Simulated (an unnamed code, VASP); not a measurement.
# Cross-check of ZrTeSe between VASP and the unnamed code

Wanted: the spread between two codes on one cell, functional and k mesh. The cell is taken from a series of runs on this material, whose earlier steps may have relaxed, scaled, displaced or heated it; both programs get it as it stands.

Program: the unnamed code. Level of theory: plane waves, with VASP 6.6.1 beside it; PBE. Results are calculated unless marked as measured.

## Step 1: Set-up

The cell holds 3 atoms: 1 Zr, 1 Se and 1 Te. Cell: a = 3.890 Å, b = 3.890 Å, c = 30.000 Å, α = 90.0°, β = 90.0°, γ = 120.0°. Vacuum lies along c.

## Step 2: VASP: zone-centre phonons, PBE

Second derivatives magnify differences that forces hide, and they need a tight electronic threshold.

Lines of VASP's logs that name or quote its potential files are left out.

INCAR reads:

```
SYSTEM = ZrTeSe
PREC = Accurate
ENCUT = 500
EDIFF = 1E-08
NELM = 120
ISMEAR = 1
SIGMA = 0.15
LREAL = .FALSE.
ALGO = Normal
GGA = PE
NBANDS = 18
LASPH = .TRUE.
LORBIT = 11
LWAVE = .FALSE.
LCHARG = .FALSE.
ISIF = 2
IBRION = 8
GGA_COMPAT = .FALSE.
NELMDL = -8
KPAR = 2
```

POSCAR reads:

```
ZrTeSe
1.0
    3.8904853161      0.0000000000      0.0000000000
   -1.9452426580      3.3692591168      0.0000000000
    0.0000000000      0.0000000000     30.0000000000
Zr Se Te
1 1 1
Direct
    0.0000000000      0.0000000000      0.3367333867
    0.3333333333      0.6666666667      0.3860326785
    0.6666666667      0.3333333333      0.2739006014
```

KPOINTS reads:

```
Automatic mesh
0
Gamma
12 12 1
0 0 0
```

Potentials, in the order of the species: Zr_sv, Se and Te (PBE family, release 64).

Command:

```sh
$ mpirun -np 2 vasp_std
```

Numbers of over 12 decimals in the logs are rounded to 6 here.

Log:

```text
[banner, memory and clock lines left out]
running    2 mpi-ranks, on    1 nodes
 distrk:  each k-point on    1 cores,    2 groups
 distr:  one band on    1 cores,    1 groups

 POSCAR found type information on POSCAR ZrSeTe
 POSCAR found :  3 types and       3 ions
 LDA part: xc-table for (Slater+PW92), standard interpolation
 POSCAR, INCAR and KPOINTS ok, starting setup
 FFT: planning ... GRIDC
 FFT: planning ... GRID_SOFT
 FFT: planning ... GRID
 WAVECAR not read
 entering main loop
       N       E                     dE             d eps       ncg     rms          rms(c)
DAV:   1     0.168614515414E+03    0.16861E+03   -0.92588E+03   860   0.914E+02
DAV:   2    -0.135273857745E+00   -0.16875E+03   -0.16547E+03   978   0.204E+02
DAV:   3    -0.188907798757E+02   -0.18756E+02   -0.18705E+02  1224   0.655E+01
DAV:   4    -0.199035595025E+02   -0.10128E+01   -0.10112E+01  1056   0.121E+01
DAV:   5    -0.199324108514E+02   -0.28851E-01   -0.28833E-01  1062   0.222E+00
DAV:   6    -0.199329835516E+02   -0.57270E-03   -0.57260E-03  1000   0.317E-01
DAV:   7    -0.199329977989E+02   -0.14247E-04   -0.14247E-04  1128   0.474E-02
DAV:   8    -0.199329981195E+02   -0.32057E-06   -0.32043E-06  1008   0.730E-03    0.122E+01
DAV:   9    -0.186166902974E+02    0.13163E+01   -0.58028E+00   770   0.120E+01    0.567E+00
DAV:  10    -0.185450029148E+02    0.71687E-01   -0.90340E-01   888   0.429E+00    0.228E+00
DAV:  11    -0.185296543110E+02    0.15349E-01   -0.14143E-01   894   0.193E+00    0.784E-01
DAV:  12    -0.185290904686E+02    0.56384E-03   -0.11828E-02  1032   0.682E-01    0.296E-01
DAV:  13    -0.185279855958E+02    0.11049E-02   -0.28861E-03   984   0.352E-01    0.921E-02
DAV:  14    -0.185276201630E+02    0.36543E-03   -0.54383E-04   960   0.129E-01    0.527E-02
[...]
DAV:  24    -0.185279590670E+02   -0.45393E-05   -0.12235E-07   890   0.963E-04    0.318E-04
DAV:  25    -0.185279613505E+02   -0.22836E-05   -0.41604E-08   826   0.526E-04    0.225E-04
DAV:  26    -0.185279618917E+02   -0.54119E-06   -0.53050E-09   752   0.191E-04    0.827E-05
DAV:  27    -0.185279622084E+02   -0.31673E-06   -0.11786E-09   692   0.136E-04    0.744E-05
DAV:  28    -0.185279623178E+02   -0.10936E-06    0.50131E-10   680   0.690E-05    0.259E-05
DAV:  29    -0.185279623458E+02   -0.28047E-07    0.95900E-10   616   0.354E-05    0.144E-05
DAV:  30    -0.185279623572E+02   -0.11352E-07    0.10671E-09   560   0.208E-05    0.222E-06
DAV:  31    -0.185279623590E+02   -0.18204E-08    0.10935E-09   474   0.919E-06
   1 F= -.18527962E+02 E0= -.18528063E+02  d E =0.303138E-03
 Linear response reoptimize wavefunctions to high precision
DAV:   1    -0.185279623603E+02   -0.12742E-08    0.10735E-09   608   0.576E-06
DAV:   2    -0.185279623603E+02    0.20009E-10    0.10864E-09   470   0.194E-06
DAV:   3    -0.185279623603E+02    0.10914E-10    0.10840E-09   442   0.105E-06
 Linear response DOF=           6
 Linear response progress:
  Degree of freedom:   1/  6
       N       E                     dE             d eps       ncg     rms          rms(c)
RMM:   1    -0.717081912466E+00   -0.71708E+00    0.32766E+00  2759   0.154E+01
RMM:   2    -0.665906981721E+00    0.51175E-01   -0.26360E-01  4350   0.312E+00    0.207E-01
RMM:   3    -0.668197426697E+00   -0.22904E-02   -0.39471E-02  4983   0.958E-01    0.847E-02
RMM:   4    -0.670667796563E+00   -0.24704E-02   -0.69475E-03  6555   0.320E-01    0.532E-02
RMM:   5    -0.671144975581E+00   -0.47718E-03   -0.92487E-04  6619   0.114E-01    0.218E-02
RMM:   6    -0.671117689050E+00    0.27287E-04   -0.12946E-04  6903   0.533E-02    0.282E-03
RMM:   7    -0.671094101166E+00    0.23588E-04   -0.42021E-05  7097   0.279E-02    0.171E-03
RMM:   8    -0.671089138567E+00    0.49626E-05   -0.19724E-05  7269   0.173E-02    0.830E-04
RMM:   9    -0.671099524237E+00   -0.10386E-04   -0.14244E-05  7306   0.117E-02    0.301E-04
RMM:  10    -0.671101686450E+00   -0.21622E-05   -0.84813E-06  7360   0.809E-03    0.229E-04
RMM:  11    -0.671102622989E+00   -0.93654E-06   -0.66648E-06  7415   0.614E-03    0.258E-04
RMM:  12    -0.671101930353E+00    0.69264E-06   -0.49394E-06  7249   0.484E-03    0.338E-04
[...]
RMM:   5    -0.798053337885E+00   -0.34509E-03   -0.26601E-04  1654   0.772E-02    0.464E-02
RMM:   6    -0.798149571477E+00   -0.96234E-04   -0.92350E-05  1478   0.545E-02    0.129E-02
RMM:   7    -0.798132655102E+00    0.16916E-04   -0.27082E-05  1708   0.239E-02    0.812E-03
RMM:   8    -0.798121546081E+00    0.11109E-04   -0.10361E-05  1764   0.149E-02    0.329E-03
RMM:   9    -0.798121213408E+00    0.33267E-06   -0.12868E-05  1796   0.103E-02    0.167E-03
RMM:  10    -0.798127691503E+00   -0.64781E-05   -0.52769E-06  1745   0.623E-03    0.790E-04
RMM:  11    -0.798128793445E+00   -0.11019E-05   -0.21876E-06  1803   0.430E-03    0.297E-04
RMM:  12    -0.798127514151E+00    0.12793E-05    0.10514E-06  1789   0.325E-03    0.259E-04
RMM:  13    -0.798127267576E+00    0.24658E-06   -0.26389E-06  1782   0.245E-03    0.140E-04
RMM:  14    -0.798127366190E+00   -0.98614E-07   -0.23504E-06  1769   0.195E-03    0.352E-05
RMM:  15    -0.798127147928E+00    0.21826E-06   -0.14067E-06  1826   0.155E-03    0.381E-05
RMM:  16    -0.798127223756E+00   -0.75828E-07   -0.17022E-06  1783   0.128E-03    0.434E-05
[...]
RMM:   9    -0.814801962885E-01   -0.22954E-05    0.29102E-06  6807   0.172E-03    0.206E-04
RMM:  10    -0.814798371389E-01    0.35915E-06   -0.12180E-06  7106   0.904E-04    0.567E-05
RMM:  11    -0.814798717974E-01   -0.34659E-07    0.10728E-06  7036   0.494E-04    0.340E-05
RMM:  12    -0.814798937505E-01   -0.21953E-07   -0.56713E-07  7108   0.278E-04    0.277E-05
RMM:  13    -0.814798649791E-01    0.28771E-07    0.34210E-07  7011   0.158E-04    0.143E-05
RMM:  14    -0.814798869938E-01   -0.22015E-07   -0.22761E-07  7134   0.929E-05    0.962E-06
RMM:  15    -0.814799091405E-01   -0.22147E-07    0.11152E-07  7036   0.563E-05    0.470E-06
RMM:  16    -0.814799002839E-01    0.88565E-08   -0.65184E-08  6799   0.353E-05    0.483E-06
 first order change of Fermi-energy   0.23287E-03
 force on displaced ion       2 direction 1 :  -4.010   0.001   0.001
 Linear response progress:
  Degree of freedom:   4/  6
       N       E                     dE             d eps       ncg     rms          rms(c)
RMM:   1    -0.120641546962E+00   -0.12064E+00    0.38870E-03  1684   0.123E+00
RMM:   2    -0.113648282689E+00    0.69933E-02   -0.65204E-03  1317   0.365E-01    0.156E-01
RMM:   3    -0.113649361588E+00   -0.10789E-05   -0.76100E-04  1252   0.138E-01    0.110E-01
RMM:   4    -0.113750119140E+00   -0.10076E-03   -0.22698E-04  1429   0.655E-02    0.388E-02
RMM:   5    -0.113803980762E+00   -0.53862E-04   -0.79496E-05  1490   0.359E-02    0.951E-03
RMM:   6    -0.113786634483E+00    0.17346E-04   -0.22649E-05  1589   0.168E-02    0.482E-03
RMM:   7    -0.113771433919E+00    0.15201E-04   -0.56372E-06  1594   0.909E-03    0.137E-03
RMM:   8    -0.113770207234E+00    0.12267E-05   -0.14820E-06  1664   0.433E-03    0.565E-04
RMM:   9    -0.113769970704E+00    0.23653E-06    0.21693E-06  1662   0.230E-03    0.241E-04
RMM:  10    -0.113769795075E+00    0.17563E-06    0.28934E-06  1663   0.121E-03    0.131E-04
RMM:  11    -0.113768867075E+00    0.92800E-06    0.91569E-07  1615   0.768E-04    0.105E-04
RMM:  12    -0.113768588466E+00    0.27861E-06    0.94119E-07  1638   0.453E-04    0.627E-05
RMM:  13    -0.113768304094E+00    0.28437E-06    0.23563E-07  1564   0.318E-04    0.250E-05
RMM:  14    -0.113768311342E+00   -0.72473E-08    0.38618E-07  1652   0.174E-04    0.137E-05
RMM:  15    -0.113768335600E+00   -0.24258E-07    0.22219E-07  1693   0.949E-05    0.125E-05
RMM:  16    -0.113768335114E+00    0.48588E-09    0.22407E-07  1631   0.555E-05    0.536E-06
RMM:  17    -0.113768361264E+00   -0.26150E-07    0.75854E-08  1531   0.433E-05    0.270E-06
RMM:  18    -0.113768372179E+00   -0.10915E-07    0.90919E-08  1528   0.296E-05    0.185E-06
RMM:  19    -0.113768379268E+00   -0.70892E-08    0.33149E-08  1574   0.196E-05    0.114E-06
 first order change of Fermi-energy  -0.12636E+01
 force on displaced ion       2 direction 3 :   0.000   0.000  -7.305
 Linear response progress:
  Degree of freedom:   5/  6
       N       E                     dE             d eps       ncg     rms          rms(c)
RMM:   1    -0.460651108286E-01   -0.46065E-01   -0.95044E-03  6609   0.816E-01
RMM:   2    -0.429051810184E-01    0.31599E-02   -0.59656E-03  5460   0.288E-01    0.665E-02
RMM:   3    -0.430386433278E-01   -0.13346E-03   -0.56690E-04  5605   0.948E-02    0.443E-02
RMM:   4    -0.431336335378E-01   -0.94990E-04   -0.14921E-04  6057   0.402E-02    0.296E-02
RMM:   5    -0.432927314784E-01   -0.15910E-03   -0.43773E-05  5502   0.304E-02    0.416E-03
RMM:   6    -0.432892255408E-01    0.35059E-05   -0.11503E-05  6256   0.111E-02    0.273E-03
RMM:   7    -0.432905313554E-01   -0.13058E-05   -0.44645E-06  6607   0.543E-03    0.828E-04
RMM:   8    -0.432886137028E-01    0.19177E-05   -0.36837E-07  6778   0.245E-03    0.383E-04
RMM:   9    -0.432897943870E-01   -0.11807E-05   -0.20233E-06  6802   0.135E-03    0.203E-04
RMM:  10    -0.432899405770E-01   -0.14619E-06    0.14138E-06  6980   0.717E-04    0.116E-04
RMM:  11    -0.432902194662E-01   -0.27889E-06   -0.78968E-07  6803   0.420E-04    0.228E-05
RMM:  12    -0.432902269216E-01   -0.74554E-08    0.47427E-07  6957   0.238E-04    0.359E-05
RMM:  13    -0.432902706733E-01   -0.43752E-07   -0.26908E-07  7026   0.140E-04    0.229E-05
RMM:  14    -0.432903073040E-01   -0.36631E-07    0.14098E-07  7034   0.845E-05    0.115E-05
RMM:  15    -0.432903322144E-01   -0.24910E-07   -0.10065E-07  6924   0.506E-05    0.214E-06
RMM:  16    -0.432903360834E-01   -0.38691E-08    0.61330E-08  7045   0.313E-05    0.405E-06
 first order change of Fermi-energy   0.29763E-03
 force on displaced ion       3 direction 1 :  -2.440   0.000  -0.001
 Linear response progress:
  Degree of freedom:   6/  6
       N       E                     dE             d eps       ncg     rms          rms(c)
RMM:   1    -0.819072350660E-01   -0.81907E-01    0.18374E-03  1726   0.849E-01
RMM:   2    -0.776411355913E-01    0.42661E-02   -0.61906E-03  1405   0.302E-01    0.130E-01
RMM:   3    -0.776000994187E-01    0.41036E-04   -0.51648E-04  1379   0.107E-01    0.906E-02
RMM:   4    -0.776356718614E-01   -0.35572E-04   -0.17756E-04  1476   0.507E-02    0.583E-02
RMM:   5    -0.776706253544E-01   -0.34953E-04   -0.57866E-05  1486   0.309E-02    0.266E-02
RMM:   6    -0.776863843224E-01   -0.15759E-04   -0.27068E-05  1461   0.214E-02    0.620E-03
RMM:   7    -0.776862265604E-01    0.15776E-06   -0.94862E-06  1616   0.106E-02    0.222E-03
RMM:   8    -0.776853747370E-01    0.85182E-06   -0.24594E-06  1652   0.489E-03    0.166E-03
RMM:   9    -0.776857748372E-01   -0.40010E-06   -0.60346E-06  1643   0.250E-03    0.122E-03
RMM:  10    -0.776867842402E-01   -0.10094E-05   -0.15944E-06  1533   0.217E-03    0.652E-04
RMM:  11    -0.776868477093E-01   -0.63469E-07   -0.23746E-06  1652   0.884E-04    0.163E-04
RMM:  12    -0.776871717085E-01   -0.32400E-06    0.71745E-08  1702   0.467E-04    0.839E-05
RMM:  13    -0.776878550308E-01   -0.68332E-06   -0.58021E-07  1529   0.306E-04    0.399E-05
RMM:  14    -0.776881150994E-01   -0.26007E-06   -0.34750E-07  1609   0.211E-04    0.878E-05
RMM:  15    -0.776884843834E-01   -0.36928E-06   -0.48416E-07  1475   0.201E-04    0.210E-05
RMM:  16    -0.776885108650E-01   -0.26482E-07   -0.34560E-07  1592   0.815E-05    0.132E-05
RMM:  17    -0.776885342600E-01   -0.23395E-07   -0.16832E-07  1693   0.443E-05    0.626E-06
RMM:  18    -0.776885315080E-01    0.27520E-08   -0.43632E-08  1564   0.295E-05    0.487E-06
 first order change of Fermi-energy  -0.20495E+00
 force on displaced ion       3 direction 3 :  -0.000   0.000  -7.928
 Linear response finished
```

From OUTCAR (step 2):

```text
ion  position               nearest neighbor table
   1  0.000  0.000  0.337-   2 2.69   2 2.69   2 2.69   3 2.93   3 2.93   3 2.93
   2  0.333  0.667  0.386-   1 2.69   1 2.69   1 2.69
   3  0.667  0.333  0.274-   1 2.93   1 2.93   1 2.93

  LATTYP: Found a hexagonal cell.
 ALAT       =     3.8904853161
 C/A-ratio  =     7.7111202234

 Subroutine GETGRP returns: Found  6 space group operations
 (whereof  6 operations were pure point group operations)

The static configuration has the point symmetry C_3v.

 Found     19 irreducible k-points:

   k-points           NKPTS =     19   k-points in BZ     NKDIM =     19   number of bands    NBANDS=     18

   dimension x,y,z NGX =    28 NGY =   28 NGZ =  224
   dimension x,y,z NGXF=    56 NGYF=   56 NGZF=  448

   ENCUT  =  500.0 eV  36.75 Ry    6.06 a.u.   7.09  7.09 54.70*2*pi/ulx,y,z

   NELECT =      24.0000    total number of electrons

 k-points in reciprocal lattice and weights: Automatic mesh
   0.00000000  0.00000000  0.00000000       0.007
   0.08333333  0.00000000  0.00000000       0.042
   0.16666667  0.00000000  0.00000000       0.042
   0.25000000 -0.00000000  0.00000000       0.042
   0.33333333 -0.00000000  0.00000000       0.042
   0.41666667  0.00000000  0.00000000       0.042
   0.50000000 -0.00000000  0.00000000       0.021
   0.08333333  0.08333333  0.00000000       0.042
   0.16666667  0.08333333  0.00000000       0.083
[...]
0.33333333  0.25000000  0.00000000       0.083
   0.33333333  0.33333333  0.00000000       0.014

 average (electrostatic) potential at core
       1 -87.4390       2 -60.8377       3 -96.5413

  Total        0.0296159      0.0296159      0.0413980      0.0000000      0.0000000     -0.0000000
  in kB        0.1206634      0.1206634      0.1686670      0.0000000      0.0000000     -0.0000000
  external PRESSURE =       0.1366646 kB  Pullay stress =       0.0000000 kB

  energy-cutoff  :      500.00
  volume of cell :      393.24
      direct lattice vectors                 reciprocal lattice vectors
     3.890485316  0.000000000  0.000000000     0.257037341  0.148400578  0.000000000
    -1.945242658  3.369259117  0.000000000     0.000000000  0.296801156  0.000000000
     0.000000000  0.000000000 30.000000000     0.000000000  0.000000000  0.033333333

 POSITION                                       TOTAL-FORCE (eV/Angst)
 -----------------------------------------------------------------------------------
      0.00000      0.00000     10.10200         0.000000     -0.000000     -0.000916
     -0.00000      2.24617     11.58098        -0.000000     -0.000000      0.015670
      1.94524      1.12309      8.21702        -0.000000      0.000000     -0.014754
 -----------------------------------------------------------------------------------
    total drift:                               -0.000000      0.000000      0.000022

 Eigenvectors and eigenvalues of the dynamical matrix
 ----------------------------------------------------

   1 f  =    7.078811 THz    44.477484 2PiTHz  236.123733 cm-1    29.275599 meV
             X         Y         Z           dx          dy          dz
      0.000000  0.000000 10.102002    -0.000000   -0.000000    0.818089
     -0.000000  2.246173 11.580980    -0.000000   -0.000000   -0.483422
      1.945243  1.123086  8.217018     0.000000    0.000000   -0.311503

   2 f  =    4.663978 THz    29.304636 2PiTHz  155.573548 cm-1    19.288653 meV
             X         Y         Z           dx          dy          dz
      0.000000  0.000000 10.102002     0.000000    0.000000   -0.156021
     -0.000000  2.246173 11.580980    -0.000000   -0.000000   -0.707909
      1.945243  1.123086  8.217018     0.000000    0.000000    0.688856

   3 f  =    4.278904 THz    26.885147 2PiTHz  142.728876 cm-1    17.696117 meV
             X         Y         Z           dx          dy          dz
      0.000000  0.000000 10.102002     0.385746    0.444109    0.000000
     -0.000000  2.246173 11.580980    -0.522945   -0.602066    0.000000
      1.945243  1.123086  8.217018     0.088008    0.101324   -0.000000

   4 f  =    4.278904 THz    26.885147 2PiTHz  142.728876 cm-1    17.696117 meV
             X         Y         Z           dx          dy          dz
      0.000000  0.000000 10.102002     0.444109   -0.385746    0.000000
     -0.000000  2.246173 11.580980    -0.602066    0.522945    0.000000
      1.945243  1.123086  8.217018     0.101324   -0.088008   -0.000000

   5 f  =    2.806912 THz    17.636350 2PiTHz   93.628517 cm-1    11.608451 meV
             X         Y         Z           dx          dy          dz
      0.000000  0.000000 10.102002    -0.388613   -0.447417   -0.000000
     -0.000000  2.246173 11.580980    -0.204714   -0.235691    0.000000
      1.945243  1.123086  8.217018     0.486910    0.560588   -0.000000

   6 f  =    2.806912 THz    17.636350 2PiTHz   93.628517 cm-1    11.608451 meV
             X         Y         Z           dx          dy          dz
      0.000000  0.000000 10.102002    -0.447417    0.388613    0.000000
     -0.000000  2.246173 11.580980    -0.235691    0.204714   -0.000000
      1.945243  1.123086  8.217018     0.560588   -0.486910   -0.000000

   7 f/i=    0.000359 THz     0.002255 2PiTHz    0.011970 cm-1     0.001484 meV
             X         Y         Z           dx          dy          dz
      0.000000  0.000000 10.102002    -0.000000   -0.000000    0.553524
     -0.000000  2.246173 11.580980    -0.000000   -0.000000    0.514944
      1.945243  1.123086  8.217018    -0.000000   -0.000000    0.654556

   8 f/i=    0.014156 THz     0.088944 2PiTHz    0.472191 cm-1     0.058544 meV
             X         Y         Z           dx          dy          dz
      0.000000  0.000000 10.102002    -0.126073    0.535603    0.000000
     -0.000000  2.246173 11.580980    -0.118301    0.502585    0.000000
      1.945243  1.123086  8.217018    -0.150360    0.638780    0.000000

   9 f/i=    0.014156 THz     0.088944 2PiTHz    0.472191 cm-1     0.058544 meV
             X         Y         Z           dx          dy          dz
      0.000000  0.000000 10.102002     0.535603    0.126073    0.000000
     -0.000000  2.246173 11.580980     0.502585    0.118301    0.000000
      1.945243  1.123086  8.217018     0.638780    0.150360    0.000000

 ELASTIC MODULI CONTR FROM IONIC RELAXATION (kBar)
 Direction    XX          YY          ZZ          XY          YZ          ZX
 --------------------------------------------------------------------------------
 XX         -76.3318    -42.5607   -108.6399     -0.0000     41.0230      0.0000
 YY         -42.5607    -76.3318   -108.6399     -0.0000    -41.0230     -0.0000
 ZZ        -108.6399   -108.6399   -208.0493     -0.0000     -0.0000     -0.0000
 XY          -0.0000     -0.0000     -0.0000    -16.8855     -0.0000     36.7642
 YZ          41.0230    -41.0230     -0.0000     -0.0000   -114.2987     -0.0000
 ZX           0.0000     -0.0000     -0.0000     36.7642     -0.0000    -87.6175
 --------------------------------------------------------------------------------
```

[end of part 1 of 2]

[Lines on the potential files, build, host, timing and source positions are cut from VASP's logs without a mark.]

[Logs are printed without paths, hosts, clocks, repeated set-up lines and the standing remarks that a program may print on its own settings, such as how far it seeks lower states.]

[Hosts, paths, dates, database ids (printed as entryN), source tags and the programs' standing remarks are cut or masked in the printed files.]

[VASP runs that did not converge can be left out without a line of their own.]
